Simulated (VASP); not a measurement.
These are PBE GGA, VASP's PBE PAW potentials (set 64) (plane waves; VASP) values and carry that method's errors.

VASP ran on this input.

### KPOINTS
```
Automatic mesh
0
G
  1 1 1
```

**POSCAR**
```
Pb26Se27
1
    0.0000000000     9.3058461119     9.3058461119
    9.3058461119     0.0000000000     9.3058461119
    9.3058461119     9.3058461119     0.0000000000
Pb Se
26 27
Direct
  0.0000000000   0.0000000000   0.0000000000
  0.0000000000   0.0000000000   0.3333330000
  0.0000000000   0.0000000000   0.6666670000
  0.0000000000   0.3333330000   0.0000000000
  0.0000000000   0.3333330000   0.3333330000
  0.0000000000   0.3333330000   0.6666670000
  0.0000000000   0.6666670000   0.0000000000
  0.0000000000   0.6666670000   0.3333330000
  0.0000000000   0.6666670000   0.6666670000
  0.3333330000   0.0000000000   0.0000000000
  0.3333330000   0.0000000000   0.3333330000
  0.3333330000   0.0000000000   0.6666670000
  0.3333330000   0.3333330000   0.0000000000
  0.3333330000   0.3333330000   0.3333330000
  0.3333330000   0.6666670000   0.0000000000
  0.3333330000   0.6666670000   0.3333330000
  0.3333330000   0.6666670000   0.6666670000
  0.6666670000   0.0000000000   0.0000000000
  0.6666670000   0.0000000000   0.3333330000
  0.6666670000   0.0000000000   0.6666670000
  0.6666670000   0.3333330000   0.0000000000
  0.6666670000   0.3333330000   0.3333330000
  0.6666670000   0.3333330000   0.6666670000
  0.6666670000   0.6666670000   0.0000000000
  0.6666670000   0.6666670000   0.3333330000
  0.6666670000   0.6666670000   0.6666670000
  0.1666670000   0.1666670000   0.1666670000
  0.1666670000   0.1666670000   0.5000000000
  0.1667100000   0.1630350000   0.8375760000
  0.1666670000   0.5000000000   0.1666670000
  0.1653930000   0.4983500000   0.5055550000
  0.1669950000   0.5018820000   0.8365200000
  0.1666670000   0.8333330000   0.1666670000
  0.1666670000   0.8333330000   0.5000000000
  0.1666670000   0.8333330000   0.8333330000
  0.5000000000   0.1666670000   0.1666670000
  0.4987800000   0.1629550000   0.4997170000
  0.5023340000   0.1678650000   0.8357530000
  0.5000000000   0.5000000000   0.1666670000
  0.4983920000   0.5037790000   0.4984960000
  0.5000000000   0.5000000000   0.8333330000
  0.5000000000   0.8333330000   0.1666670000
  0.5000000000   0.8333330000   0.5000000000
  0.5000000000   0.8333330000   0.8333330000
  0.8333330000   0.1666670000   0.1666670000
  0.8333330000   0.1666670000   0.5000000000
  0.8333330000   0.1666670000   0.8333330000
  0.8333330000   0.5000000000   0.1666670000
  0.8333330000   0.5000000000   0.5000000000
  0.8333330000   0.5000000000   0.8333330000
  0.8333330000   0.8333330000   0.1666670000
  0.8333330000   0.8333330000   0.5000000000
  0.8333330000   0.8333330000   0.8333330000
```

### INCAR
```
ALGO = Fast
EDIFF = 1E-5
EDIFFG = -0.03
ENCUT = 400
GGA = PE
IBRION = 2
ISIF = 2
ISMEAR = 0
ISPIN = 2
ISYM = 0
LASPH = T
LCHARG = F
LMAXMIX = 4
LORBIT = 10
LREAL = Auto
LWAVE = F
NELECT = 267.0
NELM = 100
NELMIN = 4
NSW = 60
NUPDOWN = 1
PREC = Normal
SIGMA = 0.05
SYSTEM = Pb26Se27
```

POTCAR, in this order: Pb Se (PBE.64 set). Program: vasp_gam. The INCAR's line for the spin-polarised start is left out here.

What VASP printed:

OUTCAR:
```
 ion  position               nearest neighbor table
   1  0.000  0.000  0.000-  29 3.07  33 3.10  35 3.10  45 3.10  47 3.10  51 3.10
   2  0.000  0.000  0.333-  33 3.10  45 3.10  34 3.10  46 3.10  52 3.10  27 3.10
   3  0.000  0.000  0.667-  35 3.10  47 3.10  28 3.10  46 3.10  34 3.10  53 3.10
   4  0.000  0.333  0.000-  29 3.10  45 3.10  48 3.10  50 3.10  27 3.10  32 3.12
   5  0.000  0.333  0.333-  27 3.10  46 3.10  48 3.10  49 3.10  30 3.10  28 3.10
   6  0.000  0.333  0.667-  31 3.08  28 3.10  47 3.10  50 3.10  49 3.10  29 3.14
   7  0.000  0.667  0.000-  32 3.06  35 3.10  51 3.10  48 3.10  30 3.10  53 3.10
   8  0.000  0.667  0.333-  30 3.10  33 3.10  51 3.10  52 3.10  49 3.10  31 3.14
   9  0.000  0.667  0.667-  31 3.07  53 3.10  34 3.10  52 3.10  50 3.10  32 3.14
  10  0.333  0.000  0.000-  29 3.06  33 3.10  42 3.10  44 3.10  27 3.10  38 3.14
  11  0.333  0.000  0.333-  27 3.10  34 3.10  42 3.10  43 3.10  28 3.10  36 3.10
  12  0.333  0.000  0.667-  37 3.06  35 3.10  28 3.10  44 3.10  43 3.10  29 3.11
  13  0.333  0.333  0.000-  38 3.07  32 3.07  27 3.10  41 3.10  30 3.10  36 3.10
  14  0.333  0.333  0.333-  37 3.09  30 3.10  36 3.10  28 3.10  39 3.10  31 3.14
  15  0.333  0.667  0.000-  30 3.10  33 3.10  35 3.10  44 3.10  41 3.10  39 3.10
  16  0.333  0.667  0.333-  40 3.07  33 3.10  39 3.10  34 3.10  42 3.10  31 3.13
  17  0.333  0.667  0.667-  40 3.08  32 3.08  35 3.10  34 3.10  41 3.10  43 3.10
  18  0.667  0.000  0.000-  38 3.06  47 3.10  51 3.10  36 3.10  42 3.10  53 3.10
  19  0.667  0.000  0.333-  37 3.07  36 3.10  45 3.10  51 3.10  52 3.10  43 3.10
  20  0.667  0.000  0.667-  53 3.10  46 3.10  52 3.10  44 3.10  37 3.12  38 3.14
  21  0.667  0.333  0.000-  36 3.10  45 3.10  47 3.10  50 3.10  41 3.10  39 3.10
  22  0.667  0.333  0.333-  45 3.10  39 3.10  46 3.10  48 3.10  40 3.12  37 3.15
  23  0.667  0.333  0.667-  38 3.07  47 3.10  46 3.10  41 3.10  49 3.10  40 3.13
  24  0.667  0.667  0.000-  53 3.10  48 3.10  42 3.10  39 3.10  50 3.10  44 3.10
...
```

File OSZICAR:
```
       N       E                     dE             d eps       ncg     rms          rms(c)
DAV:   1     0.204251871454E+04    0.20425E+04   -0.92507E+04   648   0.114E+03
DAV:   2     0.101046307953E+03   -0.19415E+04   -0.18636E+04   952   0.209E+02
DAV:   3    -0.208060033580E+03   -0.30911E+03   -0.30502E+03   748   0.912E+01
DAV:   4    -0.223529535150E+03   -0.15470E+02   -0.15319E+02   808   0.205E+01
DAV:   5    -0.224010837615E+03   -0.48130E+00   -0.48051E+00   824   0.381E+00    0.357E+01
RMM:   6    -0.215180599720E+03    0.88302E+01   -0.20366E+01   650   0.543E+00    0.222E+01
RMM:   7    -0.216499582812E+03   -0.13190E+01   -0.30189E+01   686   0.555E+00    0.887E+00
RMM:   8    -0.215695128430E+03    0.80445E+00   -0.19254E+00   649   0.241E+00    0.670E+00
RMM:   9    -0.215461793958E+03    0.23333E+00   -0.17155E+00   669   0.162E+00    0.306E+00
RMM:  10    -0.215499986769E+03   -0.38193E-01   -0.29989E-01   754   0.713E-01    0.622E-01
RMM:  11    -0.215501250605E+03   -0.12638E-02   -0.68136E-02   718   0.292E-01    0.313E-01
RMM:  12    -0.215502803956E+03   -0.15534E-02   -0.11048E-02   773   0.124E-01    0.239E-01
RMM:  13    -0.215503037614E+03   -0.23366E-03   -0.95325E-04   691   0.475E-02    0.146E-01
RMM:  14    -0.215503307592E+03   -0.26998E-03   -0.51218E-04   675   0.415E-02    0.529E-02
RMM:  15    -0.215503334052E+03   -0.26460E-04   -0.15004E-04   648   0.179E-02    0.278E-02
RMM:  16    -0.215503333338E+03    0.71433E-06   -0.35648E-05   463   0.796E-03
   1 F= -.21550333E+03 E0= -.21548450E+03  d E =-.215503E+03  mag=     1.0000
       N       E                     dE             d eps       ncg     rms          rms(c)
DAV:   1    -0.215576967953E+03   -0.73634E-01   -0.12870E+00   752   0.197E+00    0.580E-01
RMM:   2    -0.215582440882E+03   -0.54729E-02   -0.10288E-01   659   0.541E-01    0.218E-01
RMM:   3    -0.215583856738E+03   -0.14159E-02   -0.20231E-02   723   0.210E-01    0.250E-01
RMM:   4    -0.215583878259E+03   -0.21521E-04   -0.22764E-03   729   0.748E-02    0.198E-01
RMM:   5    -0.215583858237E+03    0.20022E-04   -0.18674E-03   649   0.601E-02    0.590E-02
RMM:   6    -0.215583835579E+03    0.22659E-04   -0.35221E-04   689   0.279E-02    0.581E-02
RMM:   7    -0.215583766737E+03    0.68841E-04   -0.17597E-04   623   0.149E-02    0.244E-02
RMM:   8    -0.215583769702E+03   -0.29645E-05   -0.12292E-04   599   0.101E-02    0.110E-02
RMM:   9    -0.215583769201E+03    0.50059E-06   -0.10352E-05   377   0.482E-03
   2 F= -.21558377E+03 E0= -.21556480E+03  d E =-.804359E-01  mag=     1.0000
       N       E                     dE             d eps       ncg     rms          rms(c)
DAV:   1    -0.215624080479E+03   -0.40311E-01   -0.74336E+00   700   0.476E+00    0.148E+00
RMM:   2    -0.215652745322E+03   -0.28665E-01   -0.56650E-01   658   0.130E+00    0.510E-01
RMM:   3    -0.215659977870E+03   -0.72325E-02   -0.11133E-01   714   0.500E-01    0.591E-01
RMM:   4    -0.215660010555E+03   -0.32685E-04   -0.12342E-02   739   0.177E-01    0.471E-01
RMM:   5    -0.215660036295E+03   -0.25740E-04   -0.11838E-02   652   0.148E-01    0.149E-01
RMM:   6    -0.215659734195E+03    0.30210E-03   -0.16175E-03   679   0.654E-02    0.136E-01
RMM:   7    -0.215659296944E+03    0.43725E-03   -0.10050E-03   673   0.354E-02    0.619E-02
RMM:   8    -0.215659300199E+03   -0.32555E-05   -0.66014E-04   687   0.243E-02    0.278E-02
RMM:   9    -0.215659302949E+03   -0.27497E-05   -0.51882E-05   516   0.113E-02
   3 F= -.21565930E+03 E0= -.21564000E+03  d E =-.155970E+00  mag=     1.0000
       N       E                     dE             d eps       ncg     rms          rms(c)
DAV:   1    -0.215659464859E+03   -0.16466E-03   -0.26592E-02   752   0.287E-01    0.876E-02
RMM:   2    -0.215659577222E+03   -0.11236E-03   -0.20431E-03   658   0.785E-02    0.337E-02
RMM:   3    -0.215659600574E+03   -0.23352E-04   -0.37180E-04   693   0.297E-02    0.365E-02
RMM:   4    -0.215659599543E+03    0.10308E-05   -0.36636E-05   459   0.105E-02
   4 F= -.21565960E+03 E0= -.21564033E+03  d E =-.156266E+00  mag=     1.0000
       N       E                     dE             d eps       ncg     rms          rms(c)
DAV:   1    -0.215670061225E+03   -0.10461E-01   -0.65615E-01   688   0.146E+00    0.453E-01
RMM:   2    -0.215673772515E+03   -0.37113E-02   -0.45205E-02   648   0.397E-01    0.115E-01
RMM:   3    -0.215674396304E+03   -0.62379E-03   -0.68885E-03   706   0.154E-01    0.115E-01
RMM:   4    -0.215674390722E+03    0.55825E-05   -0.10390E-03   713   0.559E-02    0.763E-02
RMM:   5    -0.215674375666E+03    0.15055E-04   -0.31763E-04   667   0.291E-02    0.240E-02
RMM:   6    -0.215674379350E+03   -0.36839E-05   -0.64902E-05   534   0.125E-02
   5 F= -.21567438E+03 E0= -.21565503E+03  d E =-.147798E-01  mag=     1.0000
       N       E                     dE             d eps       ncg     rms          rms(c)
DAV:   1    -0.215662722062E+03    0.11654E-01   -0.42210E+00   652   0.370E+00    0.115E+00
RMM:   2    -0.215686617162E+03   -0.23895E-01   -0.29240E-01   648   0.101E+00    0.291E-01
RMM:   3    -0.215690805959E+03   -0.41888E-02   -0.45727E-02   711   0.393E-01    0.296E-01
RMM:   4    -0.215690732818E+03    0.73141E-04   -0.65590E-03   708   0.142E-01    0.196E-01
RMM:   5    -0.215690649760E+03    0.83058E-04   -0.22171E-03   666   0.759E-02    0.627E-02
RMM:   6    -0.215690676733E+03   -0.26972E-04   -0.47393E-04   746   0.326E-02    0.434E-02
RMM:   7    -0.215690663571E+03    0.13162E-04   -0.11403E-04   619   0.152E-02    0.220E-02
RMM:   8    -0.215690666534E+03   -0.29627E-05   -0.27297E-05   420   0.761E-03
   6 F= -.21569067E+03 E0= -.21567112E+03  d E =-.310670E-01  mag=     1.0000
       N       E                     dE             d eps       ncg     rms          rms(c)
DAV:   1    -0.215690653353E+03    0.10218E-04   -0.33760E-03   768   0.104E-01    0.352E-02
RMM:   2    -0.215690673410E+03   -0.20057E-04   -0.23719E-04   648   0.287E-02    0.904E-03
RMM:   3    -0.215690676804E+03   -0.33941E-05   -0.34971E-05   450   0.112E-02    0.795E-03
RMM:   4    -0.215690676987E+03   -0.18291E-06   -0.56438E-06   376   0.414E-03
   7 F= -.21569068E+03 E0= -.21567113E+03  d E =-.310774E-01  mag=     1.0000
       N       E                     dE             d eps       ncg     rms          rms(c)
DAV:   1    -0.215691268903E+03   -0.59210E-03   -0.11074E-01   720   0.603E-01    0.179E-01
RMM:   2    -0.215691908098E+03   -0.63919E-03   -0.76868E-03   648   0.163E-01    0.446E-02
RMM:   3    -0.215692030571E+03   -0.12247E-03   -0.12870E-03   718   0.647E-02    0.454E-02
RMM:   4    -0.215692029900E+03    0.67077E-06   -0.17715E-04   671   0.237E-02    0.305E-02
RMM:   5    -0.215692025045E+03    0.48552E-05   -0.58019E-05   566   0.129E-02
   8 F= -.21569203E+03 E0= -.21567243E+03  d E =-.134806E-02  mag=     1.0000
```

OUTCAR:
```
------------------------ aborting loop because EDIFF is reached ----------------------------------------
  FORCE on cell =-STRESS in cart. coord.  units (eV):
  Direction    XX          YY          ZZ          XY          YZ          ZX
  --------------------------------------------------------------------------------------
  Total       -2.4498895     -2.4597231     -2.2262356     -0.0060558     -0.0125899      0.0001967
  in kB       -2.4353393     -2.4451145     -2.2130138     -0.0060198     -0.0125152      0.0001955
  external PRESSURE =      -2.3644892 kB  Pullay stress =       0.0000000 kB
  volume of cell :     1611.75
      direct lattice vectors                 reciprocal lattice vectors
     0.000000000  9.305846112  9.305846112    -0.053729666  0.053729666  0.053729666
     9.305846112  0.000000000  9.305846112     0.053729666 -0.053729666  0.053729666
     9.305846112  9.305846112  0.000000000     0.053729666  0.053729666 -0.053729666
  FREE ENERGIE OF THE ION-ELECTRON SYSTEM (eV)
  ---------------------------------------------------
  free  energy   TOTEN  =      -215.6920250448 eV

  energy  without entropy=     -215.6528268831  energy(sigma->0) =     -215.67242596

 total charge

# of ion       s       p       d       tot
------------------------------------------
    1        1.775   0.995   0.112   2.881
    2        1.774   0.991   0.106   2.871
    3        1.774   0.991   0.106   2.871
    4        1.772   0.993   0.107   2.872
    5        1.774   0.991   0.106   2.871
    6        1.772   0.993   0.108   2.874
    7        1.774   0.997   0.112   2.883
    8        1.775   0.996   0.113   2.884
    9        1.772   0.993   0.108   2.873
   10        1.772   0.993   0.107   2.873
   11        1.774   0.991   0.106   2.871
   12        1.772   0.993   0.108   2.873
   13        1.772   0.994   0.108   2.873
   14        1.773   0.993   0.108   2.874
   15        1.774   0.990   0.106   2.871
   16        1.773   0.994   0.108   2.874
   17        1.772   0.994   0.108   2.874
   18        1.775   0.996   0.112   2.883
   19        1.774   0.999   0.113   2.886
   20        1.773   0.992   0.107   2.872
   21        1.774   0.991   0.106   2.871
   22        1.773   0.993   0.108   2.874
   23        1.772   0.994   0.108   2.874
   24        1.774   0.991   0.106   2.871
   25        1.775   0.997   0.113   2.885
   26        1.774   0.991   0.106   2.871
   27        1.479   2.305   0.014   3.799
   28        1.479   2.305   0.014   3.799
   29        1.474   2.311   0.014   3.799
   30        1.479   2.306   0.014   3.799
   31        1.474   2.311   0.014   3.799
   32        1.474   2.310   0.014   3.797
   33        1.479   2.306   0.014   3.799
   34        1.479   2.306   0.014   3.799
   35        1.479   2.306   0.014   3.799
   36        1.479   2.306   0.014   3.799
   37        1.474   2.311   0.014   3.798
   38        1.474   2.310   0.014   3.798
   39        1.479   2.306   0.014   3.799
   40        1.474   2.311   0.014   3.798
   41        1.479   2.306   0.014   3.799
   42        1.479   2.306   0.014   3.799
   43        1.479   2.306   0.014   3.799
   44        1.479   2.305   0.014   3.799
   45        1.479   2.306   0.014   3.798
   46        1.479   2.306   0.014   3.799
   47        1.479   2.306   0.014   3.799
   48        1.479   2.306   0.014   3.799
   49        1.479   2.306   0.014   3.799
   50        1.479   2.305   0.014   3.799
   51        1.466   2.317   0.014   3.797
   52        1.479   2.306   0.014   3.799
   53        1.479   2.305   0.014   3.798
--------------------------------------------------
tot         85.997  88.116   3.200 177.313

 magnetization (x)

# of ion       s       p       d       tot
------------------------------------------
    1        0.013  -0.004   0.001   0.011
    2        0.001   0.001   0.000   0.003
    3        0.001   0.001   0.000   0.002
    4        0.004   0.003   0.000   0.007
    5        0.001   0.001   0.000   0.003
    6        0.003   0.003   0.000   0.007
    7        0.014  -0.004   0.001   0.011
    8        0.013  -0.004   0.001   0.011
    9        0.003   0.003   0.000   0.007
   10        0.003   0.003   0.000   0.007
   11        0.001   0.001   0.000   0.003
   12        0.003   0.004   0.000   0.007
   13        0.004   0.003   0.000   0.007
   14        0.003   0.004   0.000   0.007
   15        0.001   0.001   0.000   0.002
   16        0.003   0.003   0.000   0.007
   17        0.003   0.003   0.000   0.007
   18        0.013  -0.004   0.001   0.010
   19        0.015  -0.004   0.001   0.012
   20        0.003   0.004   0.000   0.007
   21        0.001   0.001   0.000   0.003
   22        0.003   0.004   0.000   0.007
   23        0.003   0.003   0.000   0.007
   24        0.001   0.001   0.000   0.002
   25        0.014  -0.004   0.001   0.011
   26        0.001   0.001   0.000   0.003
   27        0.000   0.007   0.000   0.007
   28        0.000   0.006   0.000   0.007
...
```
(Selected blocks of OUTCAR.)

**CONTCAR**
```
Pb26Se27
   1.00000000000000
     0.0000000000000000    9.3058461118999993    9.3058461118999993
     9.3058461118999993    0.0000000000000000    9.3058461118999993
     9.3058461118999993    9.3058461118999993    0.0000000000000000
  Pb              Se
    26    27
Direct
     0.0016173123780759    0.0014424625894136    0.9985940425335094
     0.9989990584266217    0.9990174758936924    0.3323212485419927
     0.9990826384195952    0.9991091235726182    0.6692652206947769
     0.0054415160169533    0.3333921893133811    0.9946003421512098
     0.9987763844285226    0.3362831042063643    0.3323663938876992
     0.0056287715665417    0.3333595054964394    0.6667207768988401
     0.0015556897996183    0.6656026918123247    0.9986226657730727
     0.0022454066673328    0.6643869761617711    0.3355804604746328
     0.0057596868140411    0.6613302837896980    0.6664976955915256
     0.3335555656420064    0.0054182174750389    0.9946617392130154
     0.3362704058915531    0.9988915748023713    0.3323120786016083
     0.3332755970245760    0.0052460690414939    0.6666538520732604
     0.3335771703103452    0.3335823607701594    0.9946440958516467
     0.3333943300351188    0.3335687370177153    0.3388046739796918
     0.3307116365057661    0.6675232663615197    0.0008322951790640
     0.3334177567282569    0.6612355129704927    0.3387303991212967
     0.3338060053191514    0.6615780106375709    0.6662035896550308
     0.6655401457914412    0.0016989505643248    0.9981158150582682
     0.6653685635519970    0.0012628938042664    0.3344933089902424
     0.6613770745354900    0.0056639456389736    0.6663090339753022
     0.6676561986605845    0.3304425083849011    0.0008398225090922
     0.6612872799080735    0.3335099346209923    0.3386867067467003
     0.6614462976242913    0.3339330168777135    0.6660679662960346
     0.6675860758723478    0.6675412116474211    0.0011093251787545
     0.6650011293160828    0.6653020210131896    0.3345671265529128
     0.6676280266327236    0.6676034332943137    0.6635771493507104
     0.1668152214884009    0.1667529809748823    0.1665818370748970
     0.1665455687453447    0.1665946007278259    0.5005347443958508
     0.1646584530761644    0.1643861206041310    0.8358079153844611
     0.1666843735647863    0.4998050637146195    0.1672878106424629
     0.1653584162902240    0.5009839961561248    0.4995776270419563
     0.1649839021099172    0.5017685210756303    0.8357165022915027
     0.1672652060845052    0.8334208842357242    0.1669887789955694
     0.1667405242185921    0.8329951651177361    0.5004067160857183
     0.1665455450075768    0.8329174269810995    0.8333446473352125
     0.4994193616922071    0.1670917173097481    0.1676316720429412
     0.5015943533366323    0.1642228941788450    0.4983979941908465
     0.5016934976430847    0.1650945473747146    0.8359272724372558
     0.4995381464297301    0.4999088935196057    0.1673942901853933
     0.5013007477226922    0.5016578568499421    0.4988988270655262
     0.4998829577697455    0.5001271619896390    0.8333302976925117
     0.4994843284949763    0.8326728981195491    0.1676651746820931
     0.4995574523276325    0.8331459105802644    0.5007067778882741
     0.4997015784262654    0.8336073816866759    0.8335527009546490
     0.8327258544779654    0.1675567165483985    0.1673627118330520
     0.8325894638103463    0.1670275223242983    0.5003286758196414
     0.8326794109756821    0.1673967114872306    0.8329884152186250
     0.8326283966859040    0.4991043910345294    0.1675043922803444
     0.8336682758977789    0.4993908899771312    0.5008994350021829
     0.8336746158964502    0.4997350424154163    0.8336374722829420
     0.8333296193061268    0.8323805182390036    0.1685541647700551
     0.8332976319610245    0.8334164769151877    0.5012910723847281
     0.8329013726931422    0.8334442321038947    0.8334552491414062
```

The cell is charged, with a uniform compensating background. The supercell is sampled at Γ alone, which is coarse: total energies, pressure and levels can be off, energies of defects by several tenths of an eV. The run has a spin-polarised start.

The cell is a supercell of rock-salt PbSe with one Pb atom removed (vac_Pb), charge -1.
